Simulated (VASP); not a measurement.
Level of theory: PW91 GGA, VASP's PBE PAW potentials (set 64) (plane waves; VASP 6.6.1).

The input files of a VASP run:

KPOINTS:
```
Automatic mesh
0
Gamma
10 10 3
0 0 0
```

### POSCAR
```
C
1.0
  1.2077407069  -2.0918677807   0.0000000000
  1.2077407069   2.0918677807   0.0000000000
  0.0000000000   0.0000000000   7.7827801723
C
4
Cart
  2.4154814138   0.0000000000   1.9456950431
  1.2077407069   2.0918677807   5.8370851292
  1.2077407069   0.6972906548   1.9456950431
  1.2077407069  -0.6972906548   5.8370851292
```

**INCAR**
```
SYSTEM = C
PREC = Accurate
ENCUT = 520
EDIFF = 1E-7
NELM = 100
ALGO = Normal
LREAL = .FALSE.
LASPH = .TRUE.
ISMEAR = 0
SIGMA = 0.05
GGA = 91
LWAVE = .FALSE.
LCHARG = .FALSE.
ISIF = 4
IBRION = 2
NSW = 30
EDIFFG = -0.01
```

POTCAR, in this order: C (PBE.64 set). Program: vasp_std.

The resulting files:

OSZICAR:
```
       N       E                     dE             d eps       ncg     rms          rms(c)
DAV:   1     0.575205200700E+02    0.57521E+02   -0.81073E+03   680   0.120E+03
DAV:   2    -0.354445294385E+02   -0.92965E+02   -0.84383E+02   984   0.240E+02
DAV:   3    -0.397775427395E+02   -0.43330E+01   -0.43032E+01   832   0.530E+01
DAV:   4    -0.398416882708E+02   -0.64146E-01   -0.64065E-01   860   0.729E+00
DAV:   5    -0.398431520771E+02   -0.14638E-02   -0.14631E-02   836   0.109E+00    0.965E+00
DAV:   6    -0.375730189663E+02    0.22701E+01   -0.21941E+00   800   0.104E+01    0.561E+00
DAV:   7    -0.368210673103E+02    0.75195E+00   -0.25760E+00   776   0.113E+01    0.158E+00
DAV:   8    -0.368373944792E+02   -0.16327E-01   -0.96185E-02   768   0.211E+00    0.178E-01
DAV:   9    -0.368368925279E+02    0.50195E-03   -0.23022E-03   844   0.382E-01    0.911E-02
DAV:  10    -0.368374038499E+02   -0.51132E-03   -0.96157E-04   784   0.231E-01    0.483E-02
DAV:  11    -0.368374110768E+02   -0.72269E-05   -0.13882E-05   872   0.317E-02    0.406E-03
DAV:  12    -0.368374136324E+02   -0.25556E-05   -0.29835E-06   828   0.142E-02    0.317E-03
DAV:  13    -0.368374137115E+02   -0.79082E-07   -0.21657E-07   860   0.399E-03
   1 F= -.36837414E+02 E0= -.36837414E+02  d E =-.368374E+02
       N       E                     dE             d eps       ncg     rms          rms(c)
DAV:   1    -0.373738099157E+02   -0.53640E+00   -0.18474E+01   672   0.375E+01    0.260E+00
DAV:   2    -0.370836598395E+02    0.29015E+00   -0.39045E-01   744   0.490E+00    0.151E+00
DAV:   3    -0.369488462490E+02    0.13481E+00   -0.38667E-01   776   0.433E+00    0.388E-01
DAV:   4    -0.369500355913E+02   -0.11893E-02   -0.18235E-02   752   0.102E+00    0.114E-01
DAV:   5    -0.369491808138E+02    0.85478E-03   -0.29841E-03   828   0.385E-01    0.295E-02
DAV:   6    -0.369492365806E+02   -0.55767E-04   -0.12970E-04   808   0.867E-02    0.237E-02
DAV:   7    -0.369492506992E+02   -0.14119E-04   -0.61186E-05   812   0.624E-02    0.656E-03
DAV:   8    -0.369492509880E+02   -0.28883E-06   -0.24133E-06   820   0.127E-02    0.174E-03
DAV:   9    -0.369492511305E+02   -0.14248E-06   -0.54662E-08   592   0.211E-03    0.100E-03
DAV:  10    -0.369492512535E+02   -0.12297E-06   -0.65144E-08   560   0.209E-03    0.157E-04
DAV:  11    -0.369492512699E+02   -0.16372E-07   -0.12597E-08   516   0.995E-04
   2 F= -.36949251E+02 E0= -.36949251E+02  d E =-.111838E+00
       N       E                     dE             d eps       ncg     rms          rms(c)
DAV:   1    -0.369637082144E+02   -0.14457E-01   -0.44691E-01   672   0.572E+00    0.397E-01
DAV:   2    -0.369565570532E+02    0.71512E-02   -0.98625E-03   780   0.771E-01    0.234E-01
DAV:   3    -0.369530962983E+02    0.34608E-02   -0.10709E-02   772   0.713E-01    0.652E-02
DAV:   4    -0.369530925347E+02    0.37635E-05   -0.42058E-04   764   0.154E-01    0.267E-02
DAV:   5    -0.369530895613E+02    0.29735E-05   -0.36413E-05   808   0.519E-02    0.503E-03
DAV:   6    -0.369530909372E+02   -0.13759E-05   -0.20219E-06   840   0.109E-02    0.459E-03
DAV:   7    -0.369530918897E+02   -0.95252E-06   -0.19758E-06   776   0.116E-02    0.276E-04
DAV:   8    -0.369530918797E+02    0.10011E-07   -0.56719E-08   660   0.201E-03
   3 F= -.36953092E+02 E0= -.36953092E+02  d E =-.115678E+00
```

**OUTCAR**
```
------------------------ aborting loop because EDIFF is reached ----------------------------------------
  FORCE on cell =-STRESS in cart. coord.  units (eV):
  Direction    XX          YY          ZZ          XY          YZ          ZX
  --------------------------------------------------------------------------------------
  Total        0.1942199      0.1942198      0.2045150      0.0000000      0.0000000      0.0000000
  in kB        7.9128262      7.9128221      8.3322639      0.0000000      0.0000000      0.0000000
  external PRESSURE =       8.0526374 kB  Pullay stress =       0.0000000 kB
  volume of cell :       39.33
      direct lattice vectors                 reciprocal lattice vectors
     1.232272995 -2.134358881 -0.000000000     0.405754246 -0.234262384  0.000000000
     1.232272995  2.134358881 -0.000000000     0.405754246  0.234262384  0.000000000
    -0.000000000  0.000000000  7.475983299     0.000000000  0.000000000  0.133761669
 POSITION                                       TOTAL-FORCE (eV/Angst)
 -----------------------------------------------------------------------------------
     -0.00000      0.00000      1.86900        -0.000000      0.000000      0.000000
     -0.00000      0.00000      5.60699         0.000000     -0.000000     -0.000000
      1.23227      0.71145      1.86900         0.000000      0.000000     -0.000000
      1.23227     -0.71145      5.60699         0.000000     -0.000000     -0.000000
 -----------------------------------------------------------------------------------
    total drift:                                0.000000     -0.000000      0.000000
  FREE ENERGIE OF THE ION-ELECTRON SYSTEM (eV)
  ---------------------------------------------------
  free  energy   TOTEN  =       -36.9530918797 eV

  energy  without entropy=      -36.9530918797  energy(sigma->0) =      -36.95309188

 reached required accuracy - stopping structural energy minimisation
```
(Selected blocks of OUTCAR.)

File CONTCAR:
```
C
   1.00000000000000
     1.2322729949974078   -2.1343588810771723   -0.0000000000000000
     1.2322729949974078    2.1343588810771723   -0.0000000000000000
    -0.0000000000000000    0.0000000000000000    7.4759832987364323
  C
     4
Direct
     0.0000000000000000    0.0000000000000000    0.2500000000000000
     0.0000000000000000    0.0000000000000000    0.7500000000000000
     0.3333330000000032    0.6666669999999968    0.2500000000000000
     0.6666669999999968    0.3333330000000032    0.7500000000000000
```

File OUTCAR:
```
 val. band max:        2.9964483251   @ k =   0.3000   0.3000   0.0000

 cond. band min:       4.5999084517   @ k =   0.3000   0.3000   0.0000


 Fermi energy:         3.2700818238

 k-point     1 :       0.0000    0.0000    0.0000
  band No.  band energies     occupation
      1     -15.8260      2.00000
      2     -15.7025      2.00000
      3      -4.3969      2.00000
      4      -3.3006      2.00000
      5       0.6690      2.00000
      6       0.6690      2.00000
      7       0.6745      2.00000
      8       0.6745      2.00000
      9       7.3070      0.00000
     10      12.0531      0.00000
     11      12.0633      0.00000
     12      12.0657      0.00000

 k-point     2 :       0.1000   -0.0000    0.0000
  band No.  band energies     occupation
      1     -15.5889      2.00000
      2     -15.4676      2.00000
      3      -4.1097      2.00000
      4      -3.0253      2.00000
      5      -0.2460      2.00000
      6      -0.2332      2.00000
      7       0.1960      2.00000
      8       0.2058      2.00000
      9       7.6065      0.00000
     10      12.1248      0.00000
     11      12.1727      0.00000
     12      12.3092      0.00000

 k-point     3 :       0.2000   -0.0000    0.0000
  band No.  band energies     occupation
      1     -14.8817      2.00000
      2     -14.7663      2.00000
      3      -3.2581      2.00000
      4      -2.4229      2.00000
      5      -2.3955      2.00000
      6      -2.2122      2.00000
      7      -0.8174      2.00000
      8      -0.8033      2.00000
      9       8.5057      0.00000
     10      11.9439      0.00000
     11      12.0520      0.00000
     12      12.1848      0.00000

 k-point     4 :       0.3000    0.0000    0.0000
  band No.  band energies     occupation
      1     -13.7174      2.00000
      2     -13.6115      2.00000
      3      -5.0374      2.00000
      4      -4.9933      2.00000
      5      -1.8827      2.00000
      6      -1.8039      2.00000
...
```

Without a dispersion term in the relaxation, distances and binding between the weakly bound layers, chains or molecules are unreliable, and so is what depends on them.

The compound is C in the graphite structure. Graphite is a semimetal whose valence and conduction bands meet near K (1/3, 1/3). The 10 × 10 in-plane mesh misses that point, so the gap between the printed band edges is an artefact of the mesh. This cell is one point of a volume scan, at 0.94 of the reference volume. Symmetry was kept, so distortions that lower it aren't found.
